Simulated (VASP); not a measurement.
Consider the following.

```
CELL_PARAMETERS angstrom
      0.00000     3.08427     3.08427
      3.08427     0.00000     3.08427
      3.08427     3.08427     0.00000
ATOMIC_POSITIONS crystal
  Na 0.00000 0.00000 0.00000
  Cl 0.25000 0.25000 0.25000
```

The numbers are results of PBEsol GGA, VASP's PBE PAW potentials (set 64) (plane waves; VASP), not measurements. Settings: 400 eV cut-off, 8×8×8 Γ-centred mesh, tetrahedra with Blöchl corrections, potentials Na_pv Cl.

**Question.** Tabulate the total density of states (states/eV per cell) against energy (eV; zero at the valence-band maximum or, without a gap, the Fermi level).

**Answer.** 
| E (eV) | DOS (states/eV) |
|---|---|
| -9.95 | 0.00 |
| -9.23 | 0.00 |
| -8.39 | 0.00 |
| -7.67 | 0.00 |
| -6.95 | 0.00 |
| -6.11 | 0.00 |
| -5.39 | 0.00 |
| -4.67 | 0.00 |
| -3.83 | 0.00 |
| -3.11 | 0.00 |
| -2.39 | 0.00 |
| -1.55 | 0.00 |
| -0.83 | 8.23 |
| -0.11 | 10.9 |
| 0.73 | 0.00 |
| 1.45 | 0.00 |
| 2.17 | 0.00 |
| 3.01 | 0.00 |
| 3.73 | 0.00 |
| 4.45 | 0.00 |
| 5.29 | 0.10 |
| 6.01 | 0.24 |
| 6.73 | 0.48 |
| 7.57 | 1.66 |
The rows are single points picked from a finer curve. They are too far apart to show the shape of the narrow valence band or to be integrated for its number of electrons. Only four empty bands were computed, so the top of the range can miss states. Within 2 eV below the valence-band maximum the largest weight inside VASP's projection spheres is Cl p.

The structure was generated: NaCl was put into the zinc blende type (F-43m), which need not be its known phase. It was relaxed first.
